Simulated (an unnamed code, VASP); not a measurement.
**SiH15C5N (trimethylsilyl dimethylamine): VASP beside the unnamed code**

One calculation is typed for both programs; each brings its own data sets. How far apart do they land? The cell is taken from a series of runs on this material, whose earlier steps may have relaxed, scaled, displaced or heated it; both programs get it as it stands.

Program: the unnamed code. Level of theory: plane waves, with VASP 6.6.1 beside it; HSE06 with D3(BJ). Results are calculated unless marked as measured.

**1. Starting point**

The cell holds 22 atoms: 1 Si, 1 N, 5 C and 15 H. Its edges and angles: a = 16.000 Å, b = 16.300 Å, c = 16.600 Å, α = 90.0°, β = 90.0°, γ = 90.0°. As first built, before any earlier steps moved the atoms or strained the cell (in the runner's words): one molecule of trimethylsilyl dimethylamine in a box of 16 x 16.3 x 16.6 A, bonds from typed starting values, eased by MACE. Vacuum lies along a, b and c.

**2. The unnamed code: single point, HSE06 with D3(BJ)**

The unnamed code runs on its default PAW (the set named soft_2) files.

With cell and atoms fixed, the geometry can't cause a difference; cores, projectors, grids and the points listed under the comparison can.

Contents of input.yaml:

```yaml
crystal:
  lattice:
    - [16.0, 0.0, 0.0]
    - [0.0, 16.3, 0.0]
    - [0.0, 0.0, 16.6]
  atoms:
    - { symbol: Si, position: [0.49092, 0.51135, 0.55521] }
    - { symbol: "N", position: [0.49883, 0.52303, 0.45085] }
    - { symbol: C, position: [0.55852, 0.47468, 0.40506] }
    - { symbol: H, position: [0.61451, 0.46183, 0.44112] }
    - { symbol: H, position: [0.53252, 0.41516, 0.38438] }
    - { symbol: H, position: [0.57872, 0.50854, 0.35083] }
    - { symbol: C, position: [0.4255, 0.54381, 0.40344] }
    - { symbol: H, position: [0.44373, 0.57882, 0.34926] }
    - { symbol: H, position: [0.39048, 0.489, 0.38253] }
    - { symbol: H, position: [0.38237, 0.58226, 0.43836] }
    - { symbol: C, position: [0.59948, 0.50983, 0.59863] }
    - { symbol: H, position: [0.59598, 0.51117, 0.66476] }
    - { symbol: H, position: [0.63433, 0.45432, 0.58191] }
    - { symbol: H, position: [0.63575, 0.56344, 0.57898] }
    - { symbol: C, position: [0.43095, 0.60115, 0.59665] }
    - { symbol: H, position: [0.36509, 0.60093, 0.57795] }
    - { symbol: H, position: [0.43181, 0.59916, 0.66284] }
    - { symbol: H, position: [0.45885, 0.65961, 0.57762] }
    - { symbol: C, position: [0.43561, 0.41364, 0.58518] }
    - { symbol: H, position: [0.37168, 0.41187, 0.56093] }
    - { symbol: H, position: [0.46886, 0.35934, 0.56242] }
    - { symbol: H, position: [0.43119, 0.40772, 0.65104] }
kpoints:
  mp_grid: { grid: [1, 1, 1] }
hamiltonian:
  xc: hse06
  dispersion: d3bj
scf:
  occupations: { method: fermi_dirac, width: 0.01 }
output:
  forces: true
```

Started as:

```sh
$ dft run input.yaml --threads 11 --pin off --max-ram 102400MiB --backend cuda --events-out ev --progress --plain --runs-dir out
```

Numbers of over 12 decimals in the logs are rounded to 6 here.

The log of the run:

```text
Engine: dft, x86_64-unknown-linux-gnu
Pseudopotentials: kind: paw
Pseudopotential: Si, paw, valence charge 4, recommended cutoff 420 eV (normal), Si.paw
Pseudopotential: N, paw, valence charge 5, recommended cutoff 420 eV (normal), N.paw
Pseudopotential: C, paw, valence charge 4, recommended cutoff 420 eV (normal), C.paw
Pseudopotential: H, paw, valence charge 1, recommended cutoff 420 eV (normal), H.paw
Functional definition: HSE06
  parameter a = 0.25
  parameter omega = 0.11/bohr
  exchange = pbe_x - a*pbe_x_sr(omega) + a*exact_x_sr(omega)
  correlation = pbe_c
device memory: the entry about to start is reckoned to put 3.4 GiB on a device that reports 78.6 GiB free
GPU FFT provider: cuFFT
GPU libraries: cuBLAS 13.8.2, cuFFT 12.4.0, cuSOLVER 12.3.4
Crystal: 22 atoms, lattice volume = 4329.280 Å³
Basis set: ecut = 420 eV, 84649 PW (Γ), exchange–correlation on 216×240×240 points (8 copies of the dense FFT grid, shifted against one another)
Bands: 44, of which v1, the nominal top of the filled ones, is band 22 counted from 1 (21 counted from 0)
Symmetry: 1 space group operations
Space group: P1 (ITA 1), of the structure as read, at distance tolerance 1.6e-4 Å
k-points: 1
Non-local potential: Si, projectors of the file, l = 0: 2, l = 1: 2, l = 2: 2
Non-local potential: N, projectors of the file, l = 0: 2, l = 1: 2, l = 2: 1
Non-local potential: C, projectors of the file, l = 0: 2, l = 1: 2, l = 2: 1
Non-local potential: H, projectors of the file, l = 0: 2, l = 1: 1
PAW form: soft (Blöchl's): semilocal exchange-correlation on the pseudo side does not see the compensation charge
PAW frozen core: Si, regenerated for the run's functional, and the local potential with it (the file was generated under x = pbe(κ = 0.804, μ = 0.219515), c = pbe(β = 0.066725))
PAW frozen core: N, regenerated for the run's functional, and the local potential with it (the file was generated under x = pbe(κ = 0.804, μ = 0.219515), c = pbe(β = 0.066725))
PAW frozen core: C, regenerated for the run's functional, and the local potential with it (the file was generated under x = pbe(κ = 0.804, μ = 0.219515), c = pbe(β = 0.066725))
PAW one-centre angular grid: Si, 110 points (default); XC on 64 Gauss nodes
PAW one-centre angular grid: N, 110 points (default); XC on 64 Gauss nodes
PAW one-centre angular grid: C, 110 points (default); XC on 64 Gauss nodes
PAW one-centre angular grid: H, 110 points (default); XC on 64 Gauss nodes
Initial density: superposition of atomic densities (neutral atoms: chi_scale 0, normalization atom), corrected by the library's trained network
Initial wavefunctions: pseudopotential atomic-orbital guess
GPU buffer pool allocated for 1555200 grid points (all kernels)
GPU transforms: local potential and band sums: pruned to the plane-wave sphere, on 108×120×120
Functional: x = pbe(κ = 0.804, μ = 0.219515), c = pbe(β = 0.066725), warm-up for x = pbe(κ = 0.804, μ = 0.219515) + 0.25 (exact − pbe) at short range (hse, ω = 0.207870 Å⁻¹), c = pbe(β = 0.066725); HSE06 as pw.x's `hse` composes it (authors' and Libxc's form: `xc: wpbeh`)
SCF iter   1: F=—  HF=-2517.452781 eV  |F-HF|=—  |Δ(HF+E_count)|=         —  Δρ=1.48e-3  dr2=1.81e-1  ethr=1.77e-3  ⟨swp⟩=19.0  Hψ=433  notcnv=0
preconditioner: auto → none  [insulator: Δε(μ)=4.354 eV  Ē_g=9.856 eV  σ=0.010 eV  W_gap=1.00  n_scr=154 (ndim 8)  ℏωp=3.2 eV  f_vac=0.875  D(μ)=0.00/eV (n_scr^D=0)]
SCF iter   2: F=—  HF=-2517.436955 eV  |F-HF|=—  |Δ(HF+E_count)|=   1.58e-2  Δρ=1.01e-3  dr2=4.88e-2  ethr=4.12e-4  ⟨swp⟩=9.0  Hψ=175  notcnv=0  defer=1
SCF iter   3: F=—  HF=-2517.435946 eV  |F-HF|=—  |Δ(HF+E_count)|=   1.01e-3  Δρ=3.31e-4  dr2=7.58e-3  ethr=1.11e-4  ⟨swp⟩=8.0  Hψ=154  notcnv=0  defer=1
SCF iter   4: F=-2517.442183 eV  HF=-2517.441055 eV  |F-HF|=1.13e-3  |Δ(HF+E_count)|=   5.11e-3  Δρ=1.45e-4  dr2=1.53e-3  ethr=1.72e-5  ⟨swp⟩=5.0  Hψ=161  notcnv=0  defer=22
SCF 1 stopped early in 4 iterations: F = -2517.442183 eV  dr2 = 1.53e-3
  greatest PAW one-centre occupation: 0.777 electrons in one spin orbital (limit 2), on the N atom at site 1 (counted from 0), in its partial waves of l = 0
device memory: the entry about to start is reckoned to put 6.0 GiB (of the 6.1 GiB reckoned in all, the device holds 0.1 GiB already) on a device that reports 78.4 GiB free
GPU FFT provider: cuFFT
GPU libraries: cuBLAS 13.8.2, cuFFT 12.4.0, cuSOLVER 12.3.4
Initial density: handed on by an earlier stage of this run
Initial wavefunctions: those handed on with the density
GPU buffer pool allocated for 1555200 grid points (all kernels)
GPU transforms: local potential and band sums: pruned to the plane-wave sphere, on 108×120×120
Functional: x = pbe(κ = 0.804, μ = 0.219515) + 0.25 (exact − pbe) at short range (hse, ω = 0.207870 Å⁻¹), c = pbe(β = 0.066725); HSE06 as pw.x's `hse` composes it (authors' and Libxc's form: `xc: wpbeh`)
Exchange kernel: α = 0.2500, screened, ω = 0.2079 Å⁻¹, Wigner–Seitz truncation, v(0) = 1036.3467 eV·Å³, q-mesh 1×1×1, nearest image of the exchange supercell L = 16.00 Å, pair-density grid 80×80×80, without the augmentation charges, whose exchange is taken in its separable form (sized by the pseudopotential files, 108×120×120 at the most)
Frozen-core exchange: fock
SCF iter   1: F=—  HF=-2518.684335 eV  |F-HF|=—  |Δ(HF+E_count)|=         —  Δρ=9.18e-4  dr2=2.14e-2  ethr=3.49e-5  ⟨swp⟩=20.0  Hψ=299  notcnv=0
preconditioner: auto → none  [insulator: Δε(μ)=5.108 eV  Ē_g=11.224 eV  σ=0.010 eV  W_gap=1.00  n_scr=154 (ndim 8)  ℏωp=3.3 eV  f_vac=0.916  D(μ)=0.00/eV (n_scr^D=0)]
SCF iter   2: F=—  HF=-2518.677680 eV  |F-HF|=—  |Δ(HF+E_count)|=   6.66e-3  Δρ=3.87e-4  dr2=3.30e-3  ethr=3.49e-5  ⟨swp⟩=5.0  Hψ=158  notcnv=0  defer=22
SCF iter   3: F=—  HF=-2518.686187 eV  |F-HF|=—  |Δ(HF+E_count)|=   8.51e-3  Δρ=1.61e-4  dr2=6.82e-4  ethr=6.21e-6  ⟨swp⟩=5.0  Hψ=174  notcnv=0  defer=22
iter 4 solved again at ethr=3.04e-8 eV; its pass at ethr=1.51e-6 eV (dr2=1.34e-5 eV) is discarded
SCF iter   4: F=—  HF=-2518.686229 eV  |F-HF|=—  |Δ(HF+E_count)|=   4.20e-5  Δρ=1.85e-5  dr2=1.91e-5  ethr=3.04e-8  ⟨swp⟩=7.0  Hψ=316  notcnv=0  defer=3
SCF iter   5: F=—  HF=-2518.686299 eV  |F-HF|=—  |Δ(HF+E_count)|=   7.01e-5  Δρ=1.58e-5  dr2=8.11e-6  ethr=3.04e-8  ⟨swp⟩=6.0  Hψ=109  notcnv=0  defer=3
SCF iter   6: F=-2518.686298 eV  HF=-2518.686298 eV  |F-HF|=5.59e-8  |Δ(HF+E_count)|=   1.39e-6  Δρ=2.10e-6  dr2=2.69e-7  ethr=1.81e-8  ⟨swp⟩=8.0  Hψ=179  notcnv=0  defer=2
SCF 2 stopped early in 6 iterations: F = -2518.686298 eV  dr2 = 2.69e-7
  Residual-converged pass: ⟨swp⟩=4.0  Hψ=96  notcnv=0  max |occ|·‖R‖ = 6.0e-6 eV (tolerance 6.7e-6 eV)  dr2=2.67e-7  dr2_onsite=3.74e-9  max |Δocc| = 0.0e0
  greatest PAW one-centre occupation: 0.779 electrons in one spin orbital (limit 2), on the N atom at site 1 (counted from 0), in its partial waves of l = 0
hybrid outer 1: dexx = +9.577e-3 eV, tail = 4.25e-6 eV
GPU FFT provider: cuFFT
GPU libraries: cuBLAS 13.8.2, cuFFT 12.4.0, cuSOLVER 12.3.4
GPU buffer pool allocated for 1555200 grid points (all kernels)
GPU transforms: local potential and band sums: pruned to the plane-wave sphere, on 108×120×120
Exchange kernel: α = 0.2500, screened, ω = 0.2079 Å⁻¹, Wigner–Seitz truncation, v(0) = 1036.3467 eV·Å³, q-mesh 1×1×1, nearest image of the exchange supercell L = 16.00 Å, pair-density grid 80×80×80, without the augmentation charges, whose exchange is taken in its separable form (sized by the pseudopotential files, 108×120×120 at the most)
Frozen-core exchange: fock
SCF iter   1: F=—  HF=-2518.686242 eV  |F-HF|=—  |Δ(HF+E_count)|=         —  Δρ=4.43e-6  dr2=7.68e-7  ethr=4.83e-8  ⟨swp⟩=20.0  Hψ=225  notcnv=2
preconditioner: auto → none  [insulator: Δε(μ)=5.111 eV  Ē_g=11.237 eV  σ=0.010 eV  W_gap=1.00  n_scr=154 (ndim 8)  ℏωp=3.3 eV  f_vac=0.920  D(μ)=0.00/eV (n_scr^D=0)]
SCF iter   2: F=—  HF=-2518.686241 eV  |F-HF|=—  |Δ(HF+E_count)|=   3.47e-7  Δρ=1.28e-6  dr2=3.82e-8  ethr=1.70e-9  ⟨swp⟩=8.0  Hψ=187  notcnv=0  defer=4
SCF iter   3: F=-2518.686242 eV  HF=-2518.686242 eV  |F-HF|=2.34e-9  |Δ(HF+E_count)|=   1.75e-7  Δρ=4.36e-7  dr2=6.97e-9  ethr=6.69e-11  ⟨swp⟩=6.0  Hψ=200  notcnv=0  defer=22
SCF 3 converged in 3 iterations: F = -2518.686242 eV  dr2 = 6.97e-9
  Residual-converged pass: ⟨swp⟩=3.0  Hψ=84  notcnv=0  max |occ|·‖R‖ = 1.2e-6 eV (tolerance 1.5e-6 eV)  dr2=7.07e-9  dr2_onsite=1.14e-10  max |Δocc| = 0.0e0
hybrid outer 2: dexx = +1.121e-7 eV, tail = 1.45e-8 eV, Δε = 9.64e-4 eV (about 5.80e-5 eV left of the loop's levels), ΔF = 1.97e-3 eV/Å (tail 5.16e-4)
hybrid SCF converged: 2 outer / 9 inner (+4 warm-up), last move |dexx| = 1.12e-7 eV, tail = 1.45e-8 eV
Stability not checked: this state was not tested for a lower state beside it, because the functional holds exact exchange (a hybrid, or Hartree-Fock), whose exchange loop this test does not read (fock_operator; see scf.lower_state_search)
Free energy (F): -2518.686242 eV
Frozen-core exchange: fock
Harris-Foulkes:  -2518.686242 eV  (|F-HF|=2.34e-9)
Internal energy: -2518.686242 eV  (E = F + TS)
E sigma→0 (E₀):  -2518.686242 eV
Fermi energy:    -2.874226 eV
--- Per-component energies (eV) ---
  E_band       = -549.669583
  E_kinetic    = 839.778569
  E_local      = -8150.612301  (includes V_loc(G=0)·N_el)
  E_nonlocal   = 226.653552
  E_hartree    = 3629.478987
  E_xc         = -398.837193
  E_vxc        = -478.881407  (∫ρ·V_xc dr)
  E_exx        = -93.414786  (= α·E_x^exact, valence–valence)
  E_paw        = -1147.039001  (= ΣΔE_a)
  E_vpaw       = -58.719101  (= ΣTr[D̂ρ^β])
  E_aug_tail   = -0.020325  (compensation charges beyond the density's cutoff)
  E_ewald      = 2575.880933
  E_disp       = -0.387324  (pairwise vdW)
  E_core_change = -0.167354  (= ΣΔE_core)
  E_smearing   = -0.000000  (= −TS)
  E_closure    = 0.000001  (closes the sum)
  Σ components = -2518.686242   (vs F -2518.686242, Δ=4.55e-13)
--- Forces (eV/Å), atoms counted from 1 ---
  atom   1  Si     0.01710999     0.01408905    -0.14395755
  atom   2  N     -0.08353288    -0.16598224    -0.06094330
  atom   3  C     -0.06944633     0.03743005     0.01804794
  atom   4  H     -0.21622943     0.05507779    -0.13909303
  atom   5  H      0.09877243     0.25506792     0.09847263
  atom   6  H     -0.08195368    -0.12749426     0.22573459
  atom   7  C      0.06237341    -0.03905715     0.01378994
  atom   8  H     -0.06449056    -0.13826213     0.22798108
  atom   9  H      0.15664129     0.23126181     0.10163313
  atom  10  H      0.17116068    -0.14805924    -0.13580916
  atom  11  C      0.05124110     0.00195402     0.02695360
  atom  12  H      0.01143379    -0.00362628    -0.22955353
  atom  13  H     -0.12279457     0.19382559     0.05811487
  atom  14  H     -0.12721711    -0.18740846     0.06924835
  atom  15  C     -0.02974571     0.05188623     0.02283691
  atom  16  H      0.22919281    -0.00291221     0.06675836
  atom  17  H     -0.00208679     0.00639803    -0.22660336
  atom  18  H     -0.09618599    -0.21168939     0.06724625
  atom  19  C     -0.02976322    -0.04941525     0.00666452
  atom  20  H      0.22139263     0.00749101     0.08556386
  atom  21  H     -0.11397993     0.19348916     0.07939096
  atom  22  H      0.01816436     0.02602290    -0.23241849
  max |Σ_I F_I| component: 8.69e-5 eV/Å
--- Band table (eV) ---
  k-point 0: bands = [... 18 lower, -8.6202, -7.8086, -7.7860, -5.4294, -0.3190]
  guard bands above this table: 21 of the run's 44 bands. The solve was not asked for them (output.publish_guard_bands: true or output.eigenvalues: true publishes all)
```

The job ended after 4.4 s (1 × NVIDIA H100 80GB HBM3 with 11 threads of AMD EPYC 7R13 (Zen 3), shared host; peak memory 2.4 GiB).

(Continued in part 2 of 2.)

[Lines on the potential files, build, host, timing and source positions are cut from VASP's logs without a mark.]

[Logs are printed without paths, hosts, clocks, repeated set-up lines and the standing remarks that a program may print on its own settings, such as how far it seeks lower states.]

[Hosts, paths, dates, database ids (printed as entryN), source tags and the programs' standing remarks are cut or masked in the printed files.]

[VASP runs that did not converge can be left out without a line of their own.]
